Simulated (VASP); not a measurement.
The cell holds one Sn (diamond) (111) slab, with vacuum along c, ions free to move until forces fall under 0.03 eV/Å, no reconstruction beyond this cell, dipole correction on.

Here is the system:

```
CELL_PARAMETERS angstrom
      4.70613     0.00000     0.00000
     -2.35306     4.07563     0.00000
      0.00000     0.00000    26.91244
ATOMIC_POSITIONS crystal
  Sn 0.66667 0.33333 0.37371
  Sn 0.00000 0.00000 0.33918
  Sn 0.33333 0.66667 0.51729
  Sn 0.66667 0.33333 0.48271
  Sn 0.00000 0.00000 0.66082
  Sn 0.33333 0.66667 0.62629
```

Level of theory: PBE GGA, VASP's PBE PAW potentials (set 64) (plane waves; VASP). Settings: 400 eV cut-off, 7×7×1 Γ-centred mesh, first-order Methfessel-Paxton smearing of 0.10 eV, potentials Sn_d.

Unless said otherwise, spin-orbit coupling is left out, though it shifts the bands of the heavy elements here.

```json
{
  "surface_energy": "0.61 J/m²",
  "work_function": "4.34 eV",
  "band gap (on the k-mesh)": "none (metal, semimetal or under 0.01 eV)"
}
```

The cell is a thin slab of six atomic layers with vacuum, built from Sn (diamond, grey tin, stable below 13 °C): (111) face. Its surface energy is a rough value.
